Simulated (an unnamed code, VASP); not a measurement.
# Cross-check of AlAs between VASP and the unnamed code

One calculation is typed for both programs; each brings its own data sets. How far apart do they land? Of the first pair: The structure shown is the end of the unnamed-code relaxation below.

Method: plane waves, with VASP 6.6.1 beside it; PBEsol, in the unnamed code.

### 1. Starting point

The cell holds 2 atoms: 1 Al and 1 As. Its edges and angles: a = 4.026 Å, b = 4.026 Å, c = 24.700 Å, α = 90.0°, β = 90.0°, γ = 120.0°. Vacuum lies along c.

As a file:

```cif
data_structure
_symmetry_space_group_name_H-M 'P 1'
_symmetry_Int_Tables_number 1
_cell_length_a 4.0264
_cell_length_b 4.0264
_cell_length_c 24.7000
_cell_angle_alpha 90.000
_cell_angle_beta 90.000
_cell_angle_gamma 120.000
_cell_volume 346.79
loop_
_atom_site_label
_atom_site_type_symbol
_atom_site_fract_x
_atom_site_fract_y
_atom_site_fract_z
_atom_site_occupancy
Al1 Al 0.33333 0.66667 0.41355 1
As2 As 0.66667 0.33333 0.39616 1
```

### 2. The unnamed code: relaxation, PBEsol

The unnamed code runs on its PAW soft_1 files.

This run makes the geometry at which the two programs are then compared.

Contents of input.yaml:

```yaml
crystal:
  lattice:
    - [4.0264185226, 0.0, 0.0]
    - [-2.0132092613, 3.4869807268, 0.0]
    - [0.0, 0.0, 24.7]
  atoms:
    - { symbol: Al, position: [0.3333333333, 0.6666666667, 0.4135523878] }
    - { symbol: As, position: [0.6666666667, 0.3333333333, 0.3961642114] }
  periodic: [true, true, false]
kpoints:
  mp_grid: { grid: [9, 9, 1] }
hamiltonian:
  xc: pbesol
  pseudopotentials: { kind: paw, paw: { folder: soft_1 }, xc_functional: pbe }
scf:
  occupations: { method: fixed }
output:
  forces: true
  stress: true
  eigenvalues: true
  write_density: true
  write_potential: true
  elf: true
  volumetric_format: npy
relax:
  adjacent_minimum: "off"
  f_tol: 0.001
  max_steps: 60
  cell: { stress_2d_tol: 0.002 }
```

The run is started by

```console
dft run input.yaml --threads 4 --pin off --max-ram 16384MiB --backend cpu --events-out ev --progress --plain --runs-dir out
```

Numbers of over 12 decimals in the logs are rounded to 6 here.

What it wrote:

```text
Engine: dft, aarch64-unknown-linux-gnu
Pseudopotentials: kind: paw
Pseudopotential: Al, paw, valence charge 3, recommended cutoff 420 eV (normal), soft_1/Al.paw
Pseudopotential: As, paw, valence charge 15, recommended cutoff 420 eV (normal), soft_1/As.paw
Functional definition: PBEsol
  exchange = pbesol_x
  correlation = pbesol_c
Crystal: 2 atoms, lattice volume = 346.789 Å³
Basis set: ecut = 420 eV, 6827 PW (Γ), exchange–correlation on 54×54×360 points (8 copies of the dense FFT grid, shifted against one another)
Bands: 13, of which v1, the nominal top of the filled ones, is band 9 counted from 1 (8 counted from 0)
Symmetry: 6 space group operations
Space group: P3m1 (ITA 156), of the structure as read, at distance tolerance 7.0e-5 Å
k-points: 12 of 81 (time reversal used)
Non-local potential: Al, projectors of the file, l = 0: 2, l = 1: 2, l = 2: 1
Non-local potential: As, projectors of the file, l = 0: 2, l = 1: 2, l = 2: 3, l = 3: 1
PAW form: soft (Blöchl's): semilocal exchange-correlation on the pseudo side does not see the compensation charge
PAW frozen core: Al, regenerated for the run's functional, and the local potential with it (the file was generated under x = pbe(κ = 0.804, μ = 0.219515), c = pbe(β = 0.066725))
PAW frozen core: As, regenerated for the run's functional, and the local potential with it (the file was generated under x = pbe(κ = 0.804, μ = 0.219515), c = pbe(β = 0.066725))
PAW one-centre angular grid: Al, 110 points (default); XC on 64 Gauss nodes
PAW one-centre angular grid: As, 590 points (default); XC on 64 Gauss nodes
Initial density: superposition of atomic densities (neutral atoms: chi_scale 0, normalization atom)
Initial wavefunctions: pseudopotential atomic-orbital guess
Functional: x = pbesol(κ = 0.804, μ = 0.123457), c = pbesol(β = 0.046)
SCF iter   1: F=—  HF=-5337.824770 eV  |F-HF|=—  |Δ(HF+E_count)|=         —  Δρ=1.59e-2  dr2=1.78e0  ethr=3.10e-3  ⟨swp⟩=6.4  Hψ=951  notcnv=0  defer=19
preconditioner: auto → none  [insulator: Δε(μ)=2.081 eV  Ē_g=9.412 eV  n_scr=12 (ndim 8)  ℏωp=5.6 eV  f_vac=0.773  ε∞_Penn≈1.4]
SCF iter   2: F=—  HF=-5337.455353 eV  |F-HF|=—  |Δ(HF+E_count)|=   3.69e-1  Δρ=7.54e-3  dr2=7.65e-1  ethr=3.10e-3  ⟨swp⟩=5.1  Hψ=448  notcnv=0  defer=23
SCF iter   3: F=—  HF=-5337.356893 eV  |F-HF|=—  |Δ(HF+E_count)|=   9.85e-2  Δρ=4.67e-3  dr2=2.92e-1  ethr=3.10e-3  ⟨swp⟩=3.4  Hψ=441  notcnv=0  defer=23
SCF iter   4: F=—  HF=-5337.305519 eV  |F-HF|=—  |Δ(HF+E_count)|=   5.14e-2  Δρ=2.31e-3  dr2=4.37e-2  ethr=1.62e-3  ⟨swp⟩=2.7  Hψ=247  notcnv=0  defer=22
SCF iter   5: F=—  HF=-5337.295623 eV  |F-HF|=—  |Δ(HF+E_count)|=   9.90e-3  Δρ=5.98e-4  dr2=2.36e-3  ethr=2.43e-4  ⟨swp⟩=2.8  Hψ=271  notcnv=0  defer=24
SCF iter   6: F=—  HF=-5337.295121 eV  |F-HF|=—  |Δ(HF+E_count)|=   5.02e-4  Δρ=1.01e-4  dr2=4.83e-5  ethr=1.31e-5  ⟨swp⟩=3.2  Hψ=269  notcnv=0  defer=24
SCF iter   7: F=—  HF=-5337.295107 eV  |F-HF|=—  |Δ(HF+E_count)|=   1.38e-5  Δρ=2.06e-5  dr2=1.49e-6  ethr=2.68e-7  ⟨swp⟩=2.8  Hψ=250  notcnv=0  defer=24
iter 8 did not close the SCF: its close was put off until two iterations running show no level that it waits for move by more than its bar (scf_convergence_deferred on its scf_iter line)
SCF iter   8: F=-5337.295107 eV  HF=-5337.295107 eV  |F-HF|=6.75e-9  |Δ(HF+E_count)|=   1.10e-7  Δρ=1.86e-6  dr2=9.03e-9  ethr=5.56e-10  ⟨swp⟩=20.8  Hψ=2109  notcnv=0
iter 9 did not close the SCF: its close was put off until two iterations running show no level that it waits for move by more than its bar (scf_convergence_deferred on its scf_iter line)
SCF iter   9: F=-5337.295107 eV  HF=-5337.295107 eV  |F-HF|=5.01e-10  |Δ(HF+E_count)|=   7.65e-9  Δρ=3.51e-7  dr2=4.34e-10  ethr=5.02e-11  ⟨swp⟩=7.9  Hψ=953  notcnv=0
SCF iter  10: F=-5337.295107 eV  HF=-5337.295107 eV  |F-HF|=1.46e-11  |Δ(HF+E_count)|=  5.95e-10  Δρ=6.51e-8  dr2=1.70e-11  ethr=2.41e-12  ⟨swp⟩=6.2  Hψ=831  notcnv=0
SCF 1 converged in 10 iterations: F = -5337.295107 eV  dr2 = 1.70e-11
  greatest PAW one-centre occupation: 0.999 electrons in one spin orbital (limit 2), on the As atom at site 1 (counted from 0), in its partial waves of l = 2
relax step   1: F+E_penalty+E_count = -5337.29510713 eV  Δ(F+E_penalty+E_count) = +0.000e0 eV  max|allowed force component| = 3.073e-4 eV/Å  Δτ_max = 0.0000 Å  P = +0.000 N/m  Ω = 346.789 Å³  fix = [c, alpha, beta]  reactions: c +0.000 N/m  (10 SCF iters, dr2 threshold 1.00e-7 eV, accepted)
Initial density: handed on by an earlier stage of this run
Initial wavefunctions: pseudopotential atomic-orbital guess (no wavefunctions were taken with the density)
iter 1 solved again at ethr=3.46e-7 eV; its pass at ethr=3.10e-3 eV (dr2=6.23e-5 eV) is discarded
SCF iter   1: F=—  HF=-5337.295115 eV  |F-HF|=—  |Δ(HF+E_count)|=         —  Δρ=4.12e-7  dr2=6.49e-10  ethr=3.46e-7  ⟨swp⟩=5.9  Hψ=1552  notcnv=0  defer=24
eigensolver tolerance schedule: the retry pair's looser diagonalisation over-reported the residual by 95984.25 of it (diagonalisation noise at an unbounded share of the residual, at the tolerance the schedule requests for it); recorded, not acted on — ethr = c·dr2/N_el stays at c = 1.0e-1
preconditioner: auto → none  [insulator: Δε(μ)=1.803 eV  Ē_g=8.743 eV  n_scr=12 (ndim 8)  ℏωp=5.6 eV  f_vac=0.792  ε∞_Penn≈1.4]
SCF iter   2: F=—  HF=-5337.295107 eV  |F-HF|=—  |Δ(HF+E_count)|=   8.33e-6  Δρ=3.31e-7  dr2=1.66e-9  ethr=3.61e-12  ⟨swp⟩=6.2  Hψ=528  notcnv=0  defer=24
SCF iter   3: F=—  HF=-5337.295107 eV  |F-HF|=—  |Δ(HF+E_count)|=  3.27e-10  Δρ=1.79e-7  dr2=9.29e-11  ethr=3.61e-12  ⟨swp⟩=2.0  Hψ=182  notcnv=0  defer=24
SCF iter   4: F=—  HF=-5337.295107 eV  |F-HF|=—  |Δ(HF+E_count)|=  3.64e-12  Δρ=1.33e-7  dr2=7.11e-11  ethr=5.16e-13 (applied; sched 1.00e-12)  ⟨swp⟩=2.5  Hψ=203  notcnv=0  defer=24
SCF iter   5: F=—  HF=-5337.295107 eV  |F-HF|=—  |Δ(HF+E_count)|=  1.91e-11  Δρ=3.39e-8  dr2=3.78e-12  ethr=3.95e-13 (applied; sched 1.00e-12)  ⟨swp⟩=2.2  Hψ=192  notcnv=0  defer=24
SCF iter   6: F=—  HF=-5337.295107 eV  |F-HF|=—  |Δ(HF+E_count)|=  1.18e-11  Δρ=5.72e-9  dr2=1.79e-13  ethr=2.10e-14 (applied; sched 1.00e-12)  ⟨swp⟩=2.9  Hψ=295  notcnv=0  defer=24
SCF iter   7: F=-5337.295107 eV  HF=-5337.295107 eV  |F-HF|=6.37e-12  |Δ(HF+E_count)|=  9.09e-13  Δρ=4.52e-9  dr2=7.80e-14  ethr=1.00e-12  ⟨swp⟩=17.7  Hψ=1277  notcnv=0
SCF 2 converged in 7 iterations: F = -5337.295107 eV  dr2 = 7.80e-14
relax step   2: F+E_penalty+E_count = -5337.29510713 eV  Δ(F+E_penalty+E_count) = +3.638e-12 eV  max|allowed force component| = 3.081e-4 eV/Å  Δτ_max = 0.0000 Å  P = +0.000 N/m  Ω = 346.789 Å³  fix = [c, alpha, beta]  reactions: c +0.000 N/m  stress off target by 2.05e-4 N/m on what of the cell is left free  SCF on the basis re-selected at this cell (its energy is not comparable with the rows above)  (7 SCF iters)
basis re-selected at this cell: Δ(F+E_penalty+E_count) = +3.638e-12 eV, ΔP = +0.000 N/m vs the last step (what re-selecting the basis moved, of the pressure what is left beyond the Pulay correction that the steps carried, after the strain that the cell walked since its last selection, with what the two solves' SCF thresholds leave and, on support functions, any second-order correction that the steps lacked; it is no  [...]
SCF converged after 7 iterations
Free energy (F): -5337.295107 eV
Harris-Foulkes:  -5337.295107 eV  (|F-HF|=6.37e-12)
Internal energy: -5337.295107 eV  (E = F + TS)
E sigma→0 (E₀):  -5337.295107 eV
Fermi energy:    -5.261224 eV
--- Per-component energies (eV) ---
  E_band       = -470.654216
  E_kinetic    = 118.793066
  E_local      = -13922.046100  (includes V_loc(G=0)·N_el)
  E_nonlocal   = -381.603643
  E_hartree    = 6966.031603
  E_xc         = -105.831255
  E_vxc        = -100.979485  (∫ρ·V_xc dr)
  E_paw        = -2427.973309  (= ΣΔE_a)
  E_vpaw       = -116.881251  (= ΣTr[D̂ρ^β])
  E_aug_tail   = -0.000009  (compensation charges beyond the density's cutoff)
  E_ewald      = 4414.348970
  E_core_change = 0.985569  (= ΣΔE_core)
  E_smearing   = -0.000000  (= −TS)
  E_closure    = -0.000000  (closes the sum)
  Σ components = -5337.295107   (vs F -5337.295107, Δ=0.00e0)
--- Forces (eV/Å), atoms counted from 1 ---
  atom   1  Al     0.00000000    -0.00000000    -0.00030816
  atom   2  As     0.00000000     0.00000000     0.00030806
  max |Σ_I F_I| component: 1.01e-7 eV/Å
--- 2D stress c σ (N/m, compression-positive) ---
        0.000205       0.000000       0.000000
        0.000000       0.000205       0.000000
        0.000000       0.000000       0.000000
  P = ½ c Tr σ = 0.0002 N/m
--- Band table (eV; the first three rows and the last of 12) ---
  k-point 0: bands = [... 5 lower, -16.2088, -7.3348, -5.8214, -5.8214, -3.4582, -1.4277, -0.5078, -0.5078]
  k-point 1: bands = [... 5 lower, -16.1087, -7.3131, -6.6428, -5.9954, -2.7894, -1.2739 (-1.2741°), -0.5893, -0.0731]
  k-point 2: bands = [... 5 lower, -15.8278, -8.3149, -6.7420, -6.3660, -2.4651, -1.4475 (-1.4475°), 0.0560, 0.3072]
  k-point 11: bands = [... 5 lower, -14.8927, -10.2137, -8.5507, -5.2612, -3.0730, -0.2593, 1.0946, 1.6809]
  ° read free of the cell's end (the report's vacuum.weakly_bound_levels)
--- Relaxed structure (1 steps of the walk, 1 accepted, 1 SCFs on fresh bases) ---
  F+E_penalty+E_count = -5337.29510713 eV   max|allowed force component| = 3.081e-4 eV/Å   (the final SCF, on the basis selected at the relaxed cell)
  cell:  # Å, volume = 346.7891 Å³
    - [4.026419, 0.0, 0.0]
    - [-2.013209, 3.486981, 0.0]
    - [0.0, 0.0, 24.7]
  atoms:
    - { symbol: Al, position: [0.333333, 0.666667, 0.4135523878] }
    - { symbol: As, position: [0.666667, 0.333333, 0.3961642114] }
```

The job ended after 5.5 s (4 threads of Arm Neoverse V1, shared host; peak memory 0.55 GiB).

### 3. VASP: single point, PBEsol, relaxed cell, pair 1

The same cell, functional and mesh now go to VASP, with its own data sets.

Lines of VASP's logs that name or quote its potential files are left out.

Contents of INCAR:

```
SYSTEM = AlAs
PREC = Accurate
ENCUT = 400
EDIFF = 1E-06
NELM = 120
ISMEAR = 0
SIGMA = 0.01
LREAL = .FALSE.
ALGO = Normal
GGA = PS
NBANDS = 10
LORBIT = 11
LWAVE = .FALSE.
LCHARG = .FALSE.
ISIF = 2
LDIPOL = .TRUE.
IDIPOL = 3
DIPOL = 0.5 0.5 0.405
LVHAR = .TRUE.
LASPH = .TRUE.
GGA_COMPAT = .FALSE.
EFERMI = MIDGAP
NELMDL = -8
KPAR = 2
```

Contents of POSCAR:

```
AlAs
1.0
    4.0264185226      0.0000000000      0.0000000000
   -2.0132092613      3.4869807268      0.0000000000
    0.0000000000      0.0000000000     24.7000000000
Al As
1 1
Direct
    0.3333333333      0.6666666667      0.4135523878
    0.6666666667      0.3333333333      0.3961642114
```

Contents of KPOINTS:

```
Automatic mesh
0
Gamma
9 9 1
0 0 0
```

Potentials, in the order of the species: Al and As (PBE family, release 64).

The run is started by

```console
mpirun -np 2 vasp_std
```

What it wrote:

```text
[banner, memory and clock lines left out]
running    2 mpi-ranks, on    1 nodes
 distrk:  each k-point on    1 cores,    2 groups
 distr:  one band on    1 cores,    1 groups

 POSCAR found type information on POSCAR AlAs
 POSCAR found :  2 types and       2 ions
|                                                                             |
|               ----> ADVICE to this user running VASP <----                  |
|                                                                             |
|     You enforced a specific xc type in the INCAR file but a different       |
|     [... a line on the potential file left out ...]
|     I HOPE YOU KNOW WHAT YOU ARE DOING!                                     |
|                                                                             |

 LDA part: xc-table for (Slater+PW92), standard interpolation
 POSCAR, INCAR and KPOINTS ok, starting setup
 FFT: planning ... GRIDC
 FFT: planning ... GRID_SOFT
 FFT: planning ... GRID
 WAVECAR not read
 entering main loop
       N       E                     dE             d eps       ncg     rms          rms(c)
DAV:   1     0.374252872207E+02    0.37425E+02   -0.17411E+03   240   0.375E+02
DAV:   2    -0.481990387492E+01   -0.42245E+02   -0.39971E+02   348   0.745E+01
DAV:   3    -0.932250538159E+01   -0.45026E+01   -0.44968E+01   330   0.301E+01
DAV:   4    -0.944127903206E+01   -0.11877E+00   -0.11875E+00   378   0.587E+00
DAV:   5    -0.944237697567E+01   -0.10979E-02   -0.10979E-02   358   0.469E-01
DAV:   6    -0.944237993171E+01   -0.29560E-05   -0.29559E-05   366   0.353E-02
DAV:   7    -0.944237998232E+01   -0.50610E-07   -0.50684E-07   376   0.407E-03
DAV:   8    -0.944237998321E+01   -0.88460E-09   -0.80154E-09   376   0.479E-04    0.356E+00
DAV:   9    -0.899914737509E+01    0.44323E+00   -0.10630E+00   298   0.336E+00    0.192E+00
DAV:  10    -0.891735969668E+01    0.81788E-01   -0.32555E-01   356   0.207E+00    0.738E-01
DAV:  11    -0.890703789435E+01    0.10322E-01   -0.32698E-02   358   0.798E-01    0.164E-01
DAV:  12    -0.890617584693E+01    0.86205E-03   -0.46176E-03   382   0.294E-01    0.847E-02
DAV:  13    -0.890603626423E+01    0.13958E-03   -0.61978E-04   328   0.112E-01    0.425E-02
DAV:  14    -0.890573402815E+01    0.30224E-03   -0.85154E-04   358   0.109E-01    0.278E-02
DAV:  15    -0.890644251388E+01   -0.70849E-03   -0.39396E-04   288   0.824E-02    0.153E-02
DAV:  16    -0.890674426282E+01   -0.30175E-03   -0.96163E-05   306   0.482E-02    0.106E-02
DAV:  17    -0.890716725116E+01   -0.42299E-03   -0.36613E-05   298   0.260E-02    0.115E-02
DAV:  18    -0.890721264328E+01   -0.45392E-04   -0.15274E-05   312   0.125E-02    0.553E-03
DAV:  19    -0.890740788278E+01   -0.19524E-03   -0.10197E-05   294   0.104E-02    0.238E-03
DAV:  20    -0.890746234775E+01   -0.54465E-04   -0.38846E-06   316   0.603E-03    0.926E-04
DAV:  21    -0.890749151228E+01   -0.29165E-04   -0.19098E-06   308   0.417E-03    0.867E-04
DAV:  22    -0.890749814754E+01   -0.66353E-05   -0.20479E-07   324   0.143E-03    0.236E-04
DAV:  23    -0.890750087124E+01   -0.27237E-05   -0.84557E-08   320   0.949E-04    0.288E-04
DAV:  24    -0.890750177212E+01   -0.90088E-06   -0.25171E-08   300   0.514E-04
   1 F= -.89075018E+01 E0= -.89075018E+01  d E =0.000000E+00
```

Hardware: 2 MPI ranks of Intel Xeon Platinum 8375C at 2.90GHz (Ice Lake), shared host.

From OUTCAR (step 3):

```text
ion  position               nearest neighbor table
   1  0.333  0.667  0.414-   2 2.36   2 2.36   2 2.36
   2  0.667  0.333  0.396-   1 2.36   1 2.36   1 2.36

  LATTYP: Found a hexagonal cell.
 ALAT       =     4.0264185226
 C/A-ratio  =     6.1344839990

 Subroutine GETGRP returns: Found  6 space group operations
 (whereof  6 operations were pure point group operations)

The static configuration has the point symmetry C_3v.

 Found     12 irreducible k-points:

   k-points           NKPTS =     12   k-points in BZ     NKDIM =     12   number of bands    NBANDS=     10

   dimension x,y,z NGX =    28 NGY =   28 NGZ =  162
   dimension x,y,z NGXF=    56 NGYF=   56 NGZF=  324

   ENCUT  =  400.0 eV  29.40 Ry    5.42 a.u.   6.57  6.57 40.28*2*pi/ulx,y,z

   NELECT =       8.0000    total number of electrons

 k-points in reciprocal lattice and weights: Automatic mesh
   0.00000000  0.00000000  0.00000000       0.012
   0.11111111  0.00000000  0.00000000       0.074
   0.22222222  0.00000000  0.00000000       0.074
   0.33333333  0.00000000  0.00000000       0.074
   0.44444444  0.00000000  0.00000000       0.074
   0.11111111  0.11111111  0.00000000       0.074
   0.22222222  0.11111111  0.00000000       0.148
   0.33333333  0.11111111  0.00000000       0.148
   0.44444444  0.11111111  0.00000000       0.074
   0.22222222  0.22222222  0.00000000       0.074
   0.33333333  0.22222222  0.00000000       0.148
   0.33333333  0.33333333  0.00000000       0.025

 dipolmoment           0.000000      0.000000     -0.060767 electrons x Angstroem

 average (electrostatic) potential at core
       1 -83.9772       2 -57.1114

 E-fermi :  -3.1793

 k-point     1 :       0.0000    0.0000    0.0000
  band No.  band energies     occupation
      1     -15.0277      2.00000
      2      -6.1608      2.00000
      3      -4.6422      2.00000
      4      -4.6422      2.00000
      5      -2.2763      0.00000
      6      -0.2493      0.00000
      7       0.6639      0.00000
      8       0.6639      0.00000
      9       0.9236      0.00000
    ...

 k-point     2 :       0.1111    0.0000    0.0000
  band No.  band energies     occupation
      1     -14.9272      2.00000
      2      -6.1364      2.00000
      3      -5.4679      2.00000
      4      -4.8171      2.00000
      5      -1.6091      0.00000
      6      -0.0957      0.00000
      7       0.5846      0.00000
      8       1.0810      0.00000
      9       1.0995      0.00000
    ...

 k-point     3 :       0.2222    0.0000    0.0000
  band No.  band energies     occupation
      1     -14.6449      2.00000
      2      -7.1382      2.00000
      3      -5.5696      2.00000
      4      -5.1893      2.00000
      5      -1.2895      0.00000
      6      -0.2727      0.00000
      7       1.2280      0.00000
      8       1.4560      0.00000
      9       1.8012      0.00000
    ...

  Total        0.1084466      0.1084466     -0.0017311      0.0000000      0.0000000      0.0000000
  in kB        0.5010268      0.5010268     -0.0079977      0.0000000      0.0000000      0.0000000
  external PRESSURE =       0.3313520 kB  Pullay stress =       0.0000000 kB

  energy-cutoff  :      400.00
  volume of cell :      346.79
      direct lattice vectors                 reciprocal lattice vectors
     4.026418523  0.000000000  0.000000000     0.248359676  0.143390526  0.000000000
    -2.013209261  3.486980727  0.000000000     0.000000000  0.286781052  0.000000000
     0.000000000  0.000000000 24.700000000     0.000000000  0.000000000  0.040485830

 POSITION                                       TOTAL-FORCE (eV/Angst)
 -----------------------------------------------------------------------------------
     -0.00000      2.32465     10.21474         0.000000      0.000000      0.009975
      2.01321      1.16233      9.78526        -0.000000      0.000000     -0.009975
 -----------------------------------------------------------------------------------
    total drift:                                0.000000     -0.000000     -0.000087

  FREE ENERGIE OF THE ION-ELECTRON SYSTEM (eV)
  ---------------------------------------------------
  free  energy   TOTEN  =        -8.9075017721 eV

  energy  without entropy=       -8.9075017721  energy(sigma->0) =       -8.90750177

 vacuum level on the upper side and lower side of the slab         0.783         1.566

 total charge
# of ion       s       p       d       tot
------------------------------------------
    1        0.427   0.353   0.000   0.780
    2        1.209   1.652   0.020   2.881
--------------------------------------------------
tot          1.637   2.005   0.020   3.662

[... 3 further parts left out ...]
```

The gap is read on the k-mesh alone, so it is an upper bound where the band edges lie off the mesh.

### 4. Comparison

Known differences besides the potentials themselves: fixed occupations in the unnamed code, narrow Gaussian smearing in VASP; the unnamed code cuts the interaction across the vacuum, VASP repeats the sheet with a dipole correction (LDIPOL); the data sets hold 18 valence electrons in the unnamed code (on its PAW soft_1 files) and 8 in VASP; the cutoff is 420 eV in the unnamed code and 400 eV in VASP; the unnamed code makes its cores anew for this functional, VASP keeps those of its PBE data sets. Total energies have different zeros and are not compared.

Both answers:

```csv
quantity,unnamed code,VASP,difference
gap on the k mesh (eV),1.803,1.806,-0.003
```

The largest component of a force difference here is 10 meV/Å. A gap on the mesh is an upper bound, since the band edges may lie between its points. Where the cell holds vacuum, a pressure given here is an average over it and none of the material.

(Continued in part 2 of 2.)

[Lines on the potential files, build, host, timing and source positions are cut from VASP's logs without a mark.]

[Logs are printed without paths, hosts, clocks, repeated set-up lines and the standing remarks that a program may print on its own settings, such as how far it seeks lower states.]

[Hosts, paths, dates, database ids (printed as entryN), source tags and the programs' standing remarks are cut or masked in the printed files.]

[VASP runs that did not converge can be left out without a line of their own.]
